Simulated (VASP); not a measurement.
Method: PBEsol GGA, VASP's PBE PAW potentials (set 64) (plane waves; VASP).

Gaps are without spin-orbit coupling.

### Question
Order these relaxed crystals by band gap, smallest first: HgF, I4/mmm (139); BeSe, F-43m (216); SnS2, P6_3mc (186); MgZnO2, P3m1 (156).

### Answer
SnS2, P6_3mc (186) (1.25 eV), HgF, I4/mmm (139) (1.44 eV), MgZnO2, P3m1 (156) (1.69 eV), BeSe, F-43m (216) (2.46 eV)
